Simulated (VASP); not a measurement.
Output of a VASP run:

OUTCAR:
```
 ion  position               nearest neighbor table
   1  0.000  0.000  0.273-
   2  0.667  0.333  0.324-
   3  0.333  0.667  0.374-
   4  0.000  0.000  0.424-
   5  0.667  0.333  0.475-
   6  0.333  0.667  0.525-
   7  0.000  0.000  0.576-
   8  0.667  0.333  0.626-
   9  0.333  0.667  0.676-
  10  0.000  0.000  0.727-
  LATTYP: Found a hexagonal cell.
 ALAT       =     7.4670480000
 C/A-ratio  =     4.0500673091
 Subroutine PRICEL returns:
 Original cell was already a primitive cell.
 Subroutine GETGRP returns: Found 12 space group operations
The static configuration has the point symmetry D_3d.
The dynamic configuration has the point symmetry D_3d.
 Subroutine INISYM returns: Found 12 space group operations
 Subroutine IBZKPT returns following result:
 Found      5 irreducible k-points:

 Following reciprocal coordinates:
            Coordinates               Weight
  0.000000  0.000000  0.000000      1.000000
  0.200000  0.000000  0.000000      6.000000
  0.400000  0.000000  0.000000      6.000000
  0.200000  0.200000  0.000000      6.000000
  0.400000  0.200000  0.000000      6.000000
   k-points           NKPTS =      5   k-points in BZ     NKDIM =      5   number of bands    NBANDS=     54
   number of dos      NEDOS =    301   number of ions     NIONS =     10
   total plane-waves  NPLWV = 240000
   dimension x,y,z NGX =    40 NGY =   40 NGZ =  150
   dimension x,y,z NGXF=    80 NGYF=   80 NGZF=  300
   ions per type =              10
   PREC   = normal    normal or accurate (medium, high low for compatibility)
   ISTART =      0    job   : 0-new  1-cont  2-samecut
   ICHARG =      2    charge: 1-file 2-atom 10-const
   ISPIN  =      1    spin polarized calculation?
   LNONCOLLINEAR =      F non collinear calculations
   LSORBIT =      F    spin-orbit coupling
   INIWAV =      1    electr: 0-lowe 1-rand  2-diag
   ENCUT  =  400.0 eV  29.40 Ry    5.42 a.u.  12.18 12.18 49.32*2*pi/ulx,y,z
   NELM   =    100;   NELMIN=  4; NELMDL= -5     # of ELM steps
   EDIFF  = 0.1E-04   stopping-criterion for ELM
   LREAL  =      F    real-space projection
   NLSPLINE    = F    spline interpolate recip. space projectors
   LMAXMIX     =    2 max onsite mixed and CHGCAR
   VOSKOWN=      0    Vosko Wilk Nusair interpolation
   EDIFFG = -.3E-01   stopping-criterion for IOM
   NSW    =     50    number of steps for IOM
   NBLOCK =      1;   KBLOCK =     50    inner block; outer block
   IBRION =      2    ionic relax: 0-MD 1-quasi-New 2-CG
   NFREE  =      1    steps in history (QN), initial steepest desc. (CG)
   ISIF   =      2    stress and relaxation
   ISYM   =      2    0-nonsym 1-usesym 2-fastsym
   TEIN   =    0.0    initial temperature
   TEBEG  =    0.0;   TEEND  =   0.0 temperature during run
   SMASS  =  -3.00    Nose mass-parameter (am)
   PSTRESS=    0.0 pullay stress
   NELECT =      90.0000    total number of electrons
   EFERMI =   0.00;   METHOD = LEGACY
   ISMEAR =     1;   SIGMA  =   0.10  broadening in eV -4-tet -1-fermi 0-gaus
   IALGO  =     38    algorithm
   LDIAG  =      T    sub-space diagonalisation (order eigenvalues)
   IMIX   =      4    mixing-type and parameters
     AMIX     =   0.40;   BMIX     =  1.00
     AMIX_MAG =   1.60;   BMIX_MAG =  1.00
     AMIN     =   0.10
   GGA     = PE    functional components
   VOSKOWN =     0    Vosko Wilk Nusair interpolation
   LHFCALC =     F    Hartree Fock is set to
   LHFONE  =     F    Hartree Fock one center treatment
   AEXX    =    0.0000 exact exchange contribution
   IVDW    =     0    specifies the selected vdW correction
   LEPSILON=     F    determine dielectric tensor
   LRPA    =     F    only Hartree local field effects (RPA)
  energy-cutoff  :      400.00
  volume of cell :     1460.29
...
```

**OSZICAR**
```
...
DAV:   9    -0.962017061688E+01   -0.49107E-03   -0.58797E-03   768   0.234E-01    0.153E-01
DAV:  10    -0.962015865408E+01    0.11963E-04   -0.22472E-03   634   0.114E-01    0.665E-02
DAV:  11    -0.962076383160E+01   -0.60518E-03   -0.16516E-03   668   0.922E-02    0.420E-02
DAV:  12    -0.962115041907E+01   -0.38659E-03   -0.78782E-04   546   0.484E-02    0.326E-02
DAV:  13    -0.962144232476E+01   -0.29191E-03   -0.29950E-04   462   0.329E-02    0.156E-02
DAV:  14    -0.962157978921E+01   -0.13746E-03   -0.13222E-04   432   0.224E-02    0.913E-03
DAV:  15    -0.962164383024E+01   -0.64041E-04   -0.34608E-05   398   0.142E-02    0.655E-03
DAV:  16    -0.962167257510E+01   -0.28745E-04   -0.14358E-05   418   0.872E-03    0.310E-03
DAV:  17    -0.962169940215E+01   -0.26827E-04   -0.80867E-06   370   0.604E-03    0.232E-03
DAV:  18    -0.962171035272E+01   -0.10951E-04   -0.59432E-06   384   0.342E-03    0.171E-03
DAV:  19    -0.962173279066E+01   -0.22438E-04   -0.34466E-06   382   0.279E-03    0.130E-03
DAV:  20    -0.962174689122E+01   -0.14101E-04   -0.13676E-06   362   0.214E-03    0.749E-04
DAV:  21    -0.962175546437E+01   -0.85732E-05   -0.45629E-07   360   0.145E-03
   1 F= -.96217555E+01 E0= -.96187285E+01  d E =-.962176E+01
       N       E                     dE             d eps       ncg     rms          rms(c)
DAV:   1    -0.962204913567E+01   -0.30224E-03   -0.51395E-02   540   0.842E-01    0.341E-02
DAV:   2    -0.962215147053E+01   -0.10233E-03   -0.11068E-03   598   0.155E-01    0.145E-02
DAV:   3    -0.962215562504E+01   -0.41545E-05   -0.71455E-05   632   0.221E-02    0.101E-02
DAV:   4    -0.962215629893E+01   -0.67389E-06   -0.14434E-06   306   0.579E-03
   2 F= -.96221563E+01 E0= -.96191577E+01  d E =-.400835E-03
       N       E                     dE             d eps       ncg     rms          rms(c)
DAV:   1    -0.962236783771E+01   -0.21221E-03   -0.46111E-01   540   0.252E+00    0.999E-02
DAV:   2    -0.962328036933E+01   -0.91253E-03   -0.98895E-03   592   0.463E-01    0.446E-02
DAV:   3    -0.962331905968E+01   -0.38690E-04   -0.64501E-04   766   0.657E-02    0.317E-02
DAV:   4    -0.962331906906E+01   -0.93851E-08   -0.48198E-06   358   0.124E-02
   3 F= -.96233191E+01 E0= -.96204053E+01  d E =-.156360E-02
       N       E                     dE             d eps       ncg     rms          rms(c)
DAV:   1    -0.962175370014E+01    0.15654E-02   -0.18421E+00   540   0.504E+00    0.198E-01
DAV:   2    -0.962539482896E+01   -0.36411E-02   -0.39423E-02   592   0.925E-01    0.907E-02
DAV:   3    -0.962555264598E+01   -0.15782E-03   -0.25353E-03   768   0.130E-01    0.644E-02
DAV:   4    -0.962554707626E+01    0.55697E-05   -0.21288E-05   464   0.246E-02
   4 F= -.96255471E+01 E0= -.96228037E+01  d E =-.379161E-02
       N       E                     dE             d eps       ncg     rms          rms(c)
DAV:   1    -0.961433821762E+01    0.11214E-01   -0.73712E+00   540   0.101E+01    0.396E-01
DAV:   2    -0.962897140864E+01   -0.14633E-01   -0.15847E-01   592   0.185E+00    0.183E-01
DAV:   3    -0.962957205073E+01   -0.60064E-03   -0.10101E-02   782   0.257E-01    0.130E-01
DAV:   4    -0.962957586744E+01   -0.38167E-05   -0.10183E-04   624   0.496E-02    0.935E-02
DAV:   5    -0.962954673251E+01    0.29135E-04   -0.15339E-04   534   0.675E-02    0.394E-02
DAV:   6    -0.962955436445E+01   -0.76319E-05   -0.35860E-05   592   0.202E-02
   5 F= -.96295544E+01 E0= -.96271455E+01  d E =-.779890E-02
```

### OUTCAR
```
------------------------ aborting loop because EDIFF is reached ----------------------------------------
  FORCE on cell =-STRESS in cart. coord.  units (eV):
  Direction    XX          YY          ZZ          XY          YZ          ZX
  --------------------------------------------------------------------------------------
  Total       -0.2575211     -0.2575211     -0.6247997     -0.0000000      0.0000000      0.0000000
  in kB       -0.2825425     -0.2825424     -0.6855067     -0.0000000      0.0000000      0.0000000
  external PRESSURE =      -0.4168639 kB  Pullay stress =       0.0000000 kB
  volume of cell :     1460.29
      direct lattice vectors                 reciprocal lattice vectors
     7.467048000  0.000000000  0.000000000     0.133921732  0.077319751  0.000000000
    -3.733524000  6.466653000  0.000000000     0.000000000  0.154639502  0.000000000
     0.000000000  0.000000000 30.242047000     0.000000000  0.000000000  0.033066545
 POSITION                                       TOTAL-FORCE (eV/Angst)
 -----------------------------------------------------------------------------------
      0.00000      0.00000      8.30593        -0.000000      0.000000      0.029632
      3.73353      2.15555      9.81590         0.000000     -0.000000      0.021320
     -0.00000      4.31110     11.27233        -0.000000      0.000000     -0.019919
      0.00000      0.00000     12.84965        -0.000000     -0.000000      0.011248
      3.73353      2.15555     14.37079         0.000000      0.000000      0.013941
     -0.00000      4.31110     15.87126        -0.000000      0.000000     -0.013941
      0.00000      0.00000     17.39240        -0.000000      0.000000     -0.011248
      3.73353      2.15555     18.96971         0.000000     -0.000000      0.019919
     -0.00000      4.31110     20.42615        -0.000000      0.000000     -0.021320
     -0.00000      0.00000     21.93611        -0.000000     -0.000000     -0.029632
 -----------------------------------------------------------------------------------
    total drift:                                0.000000     -0.000000      0.000000
  FREE ENERGIE OF THE ION-ELECTRON SYSTEM (eV)
  ---------------------------------------------------
  free  energy   TOTEN  =        -9.6295543645 eV

  energy  without entropy=       -9.6223277209  energy(sigma->0) =       -9.62714548

 reached required accuracy - stopping structural energy minimisation
```
(Selected blocks of OUTCAR.)

File POSCAR:
```
K(111) slab
1
    7.4670480000     0.0000000000    -0.0000000000
   -3.7335240000     6.4666530000    -0.0000000000
    0.0000000000    -0.0000000000    30.2420470000
K
10
Direct
  0.0000000000   0.0000000000   0.2731990000
  0.6666670000   0.3333330000   0.3235990000
  0.3333330000   0.6666670000   0.3740000000
  0.0000000000   0.0000000000   0.4244000000
  0.6666670000   0.3333330000   0.4748000000
  0.3333330000   0.6666670000   0.5252000000
  0.0000000000   0.0000000000   0.5756000000
  0.6666670000   0.3333330000   0.6260000000
  0.3333330000   0.6666670000   0.6764010000
  0.0000000000   0.0000000000   0.7268010000
```

Problem. Write an INCAR and KPOINTS that could have produced this output.

Solution. One answer among several that fit: the input of the run itself, PBE GGA, plane waves, VASP's PBE PAW potentials (set 64).

File KPOINTS:
```
K-points
0
G
 5 5 1
0 0 0
```

INCAR:
```
SYSTEM = K(111) slab
PREC = Normal
ENCUT = 400
EDIFF = 1E-5
NELM = 100
ALGO = Normal
LREAL = .FALSE.
LASPH = .TRUE.
ISMEAR = 1
SIGMA = 0.1
GGA = PE
LWAVE = .TRUE.
LCHARG = .FALSE.
NELMIN = 4
LDIPOL = .TRUE.
IDIPOL = 3
DIPOL = 0.5 0.5 0.5
IBRION = 2
ISIF = 2
NSW = 50
EDIFFG = -0.03
```

POTCAR, in this order: K_sv (PBE.64 set). Program: vasp_std.

The cell is a thin slab with vacuum, built from K (bcc): (111) face.
